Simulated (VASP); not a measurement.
Computed with PBE GGA with spin-orbit coupling, VASP's PBE PAW potentials (set 64) (plane waves; VASP 6.6.1).

VASP ran on this input.

POSCAR:
```
Ru3W
1
    3.8187790000     0.0000000000     0.0000000000
    0.0000000000     3.8187790000     0.0000000000
    0.0000000000     0.0000000000     3.8187790000
Ru W
3 1
Direct
  0.0000000000   0.5000000000   0.5000000000
  0.5000000000   0.5000000000   0.0000000000
  0.5000000000   0.0000000000   0.5000000000
  0.0000000000   0.0000000000   0.0000000000
```

### KPOINTS
```
kpoints
0
gamma
  6 6 6
0 0 0
```

### INCAR
```
SYSTEM  =  Ru3W
PREC  =  Accurate; ENCUT  =  300; LREAL  =  .FALSE.
LASPH  =  .TRUE.
EDIFF  =  1E-6; NELM  =  100; ALGO  =  Normal
LMAXMIX  =  6
ISMEAR  =  -1; SIGMA  =  0.1
GGA  =  PE; GGA_COMPAT  =  .FALSE.
MAGMOM  =  0.0 0.0 0.0 0.0 0.0 0.0 0.0 0.0 0.0 0.0 0.0 0.0
LSORBIT  =  .TRUE.; LNONCOLLINEAR  =  .TRUE.
ISIF  =  2
LWAVE  =  .FALSE.; LCHARG  =  .FALSE.; LORBIT  =  11
```

POTCAR, in this order: Ru_pv W_sv (PBE.64 set). Program: vasp_ncl.

The resulting files:

**OUTCAR**
```
 ion  position               nearest neighbor table
   1  0.000  0.500  0.500-   2 2.70   3 2.70   4 2.70   2 2.70   4 2.70   3 2.70   4 2.70   4 2.70
                             2 2.70   3 2.70   2 2.70   3 2.70
   2  0.500  0.500  0.000-   1 2.70   3 2.70   4 2.70   1 2.70   3 2.70   3 2.70   4 2.70   3 2.70
                             1 2.70   4 2.70   1 2.70   4 2.70
   3  0.500  0.000  0.500-   1 2.70   2 2.70   4 2.70   2 2.70   4 2.70   1 2.70   2 2.70   2 2.70
                             1 2.70   4 2.70   4 2.70   1 2.70
   4  0.000  0.000  0.000-   1 2.70   2 2.70   3 2.70   1 2.70   3 2.70   1 2.70   2 2.70   1 2.70
                             2 2.70   3 2.70   3 2.70   2 2.70
  LATTYP: Found a simple cubic cell.
 ALAT       =     3.8187790000
 Subroutine PRICEL returns:
 Original cell was already a primitive cell.
 Subroutine GETGRP returns: Found 48 space group operations
The static configuration has the point symmetry O_h .
The dynamic configuration has the point symmetry O_h .
The overall configuration has the point symmetry O_h .
 Subroutine INISYM returns: Found 48 space group operations
 Subroutine IBZKPT returns following result:
 Found     20 irreducible k-points:

 Following reciprocal coordinates:
            Coordinates               Weight
  0.000000  0.000000  0.000000      1.000000
  0.166667  0.000000  0.000000      6.000000
  0.333333  0.000000  0.000000      6.000000
  0.500000  0.000000  0.000000      3.000000
  0.166667  0.166667  0.000000     12.000000
  0.333333  0.166667  0.000000     24.000000
  0.500000  0.166667  0.000000     12.000000
  0.333333  0.333333  0.000000     12.000000
  0.500000  0.333333  0.000000     12.000000
  0.500000  0.500000  0.000000      3.000000
  0.166667  0.166667  0.166667      8.000000
  0.333333  0.166667  0.166667     24.000000
  0.500000  0.166667  0.166667     12.000000
  0.333333  0.333333  0.166667     24.000000
  0.500000  0.333333  0.166667     24.000000
  0.500000  0.500000  0.166667      6.000000
  0.333333  0.333333  0.333333      8.000000
...
```

OSZICAR:
```
       N       E                     dE             d eps       ncg     rms          rms(c)
DAV:   1     0.567794369602E+03    0.56779E+03   -0.24060E+04  2696   0.135E+03
DAV:   2    -0.144169788607E+02   -0.58221E+03   -0.56337E+03  2774   0.493E+02
DAV:   3    -0.436640745047E+02   -0.29247E+02   -0.27651E+02  3158   0.107E+02
DAV:   4    -0.444677487766E+02   -0.80367E+00   -0.79236E+00  3036   0.157E+01
DAV:   5    -0.444940162856E+02   -0.26268E-01   -0.26218E-01  3364   0.254E+00    0.303E+01
DAV:   6    -0.422554780778E+02    0.22385E+01   -0.52869E+00  2860   0.176E+01    0.102E+01
DAV:   7    -0.419795890256E+02    0.27589E+00   -0.14000E+00  3168   0.738E+00    0.269E+00
DAV:   8    -0.419463347436E+02    0.33254E-01   -0.19560E-01  3248   0.296E+00    0.105E+00
DAV:   9    -0.419376662451E+02    0.86685E-02   -0.16139E-02  3232   0.942E-01    0.647E-01
DAV:  10    -0.419346272079E+02    0.30390E-02   -0.39037E-03  3102   0.540E-01    0.109E-01
DAV:  11    -0.419346387064E+02   -0.11499E-04   -0.14314E-04  3194   0.743E-02    0.477E-02
DAV:  12    -0.419346429859E+02   -0.42795E-05   -0.22324E-05  3214   0.302E-02    0.204E-02
DAV:  13    -0.419346413908E+02    0.15951E-05   -0.12464E-06  2002   0.740E-03    0.750E-03
DAV:  14    -0.419346399399E+02    0.14509E-05   -0.15665E-07  1536   0.312E-03    0.191E-03
DAV:  15    -0.419346397275E+02    0.21243E-06   -0.70981E-08  1502   0.201E-03
   1 F= -.41934640E+02 E0= -.41866009E+02  d E =-.137260E+00  mag=    -0.0000     0.0000    -0.0000
```

### OUTCAR
```
------------------------ aborting loop because EDIFF is reached ----------------------------------------
  FORCE on cell =-STRESS in cart. coord.  units (eV):
  Direction    XX          YY          ZZ          XY          YZ          ZX
  --------------------------------------------------------------------------------------
  Total        3.5589929      3.5589929      3.5589929     -0.0000000      0.0000000     -0.0000000
  in kB      102.3915536    102.3915536    102.3915536     -0.0000000      0.0000000     -0.0000000
  external PRESSURE =     102.3915536 kB  Pullay stress =       0.0000000 kB
  volume of cell :       55.69
      direct lattice vectors                 reciprocal lattice vectors
     3.818779000  0.000000000  0.000000000     0.261863805  0.000000000  0.000000000
     0.000000000  3.818779000  0.000000000     0.000000000  0.261863805  0.000000000
     0.000000000  0.000000000  3.818779000     0.000000000  0.000000000  0.261863805
 POSITION                                       TOTAL-FORCE (eV/Angst)
 -----------------------------------------------------------------------------------
      0.00000      1.90939      1.90939         0.000000      0.000000      0.000000
      1.90939      1.90939      0.00000         0.000000      0.000000      0.000000
      1.90939      0.00000      1.90939         0.000000      0.000000      0.000000
      0.00000      0.00000      0.00000         0.000000      0.000000      0.000000
 -----------------------------------------------------------------------------------
    total drift:                                0.000000     -0.000000     -0.000000
  FREE ENERGIE OF THE ION-ELECTRON SYSTEM (eV)
  ---------------------------------------------------
  free  energy   TOTEN  =       -41.9346397275 eV

  energy  without entropy=      -41.7973792482  energy(sigma->0) =      -41.86600949

 total charge

# of ion       s       p       d       tot
------------------------------------------
    1        0.416   6.326   6.008  12.749
    2        0.416   6.326   6.008  12.749
    3        0.416   6.326   6.008  12.749
    4        2.430   6.326   3.272  12.028
--------------------------------------------------
tot          3.678  25.304  21.294  50.276

 magnetization (x)

# of ion       s       p       d       tot
------------------------------------------
    1        0.000   0.000   0.000   0.000
    2       -0.000   0.000   0.000  -0.000
    3        0.000   0.000   0.000   0.000
    4        0.000   0.000  -0.000   0.000
--------------------------------------------------
tot         -0.000   0.000   0.000   0.000

 magnetization (y)

# of ion       s       p       d       tot
------------------------------------------
    1        0.000  -0.000  -0.000   0.000
    2        0.000   0.000   0.000   0.000
    3       -0.000  -0.000  -0.000  -0.000
    4        0.000   0.000   0.000   0.000
--------------------------------------------------
tot          0.000  -0.000  -0.000   0.000

 magnetization (z)

# of ion       s       p       d       tot
------------------------------------------
    1        0.000   0.000   0.000   0.000
    2       -0.000   0.000   0.000  -0.000
    3       -0.000   0.000   0.000  -0.000
    4       -0.000  -0.000   0.000   0.000
--------------------------------------------------
tot         -0.000   0.000   0.000  -0.000

 Ion:    1  E_soc:     -0.2670503

 Ion:    2  E_soc:     -0.2670503

 Ion:    3  E_soc:     -0.2670503

 Ion:    4  E_soc:     -1.5798833
```
(Selected blocks of OUTCAR.)

At this cut-off the stress carries a Pulay error, which pulls relaxed volumes low.

The structure was generated: Ru3W was put into an ordered model structure, which need not be its known phase. The cell was not relaxed at this level. The run is one of a series of settings (GGA_COMPAT = .FALSE., LNONCOLLINEAR = .TRUE., LSORBIT = .TRUE., MAGMOM = 0.0 0.0 0.0 0.0 0.0 0.0 0.0 0.0 0.0 0.0 0.0 0.0, program vasp_ncl against the base run), some of them coarse on purpose.
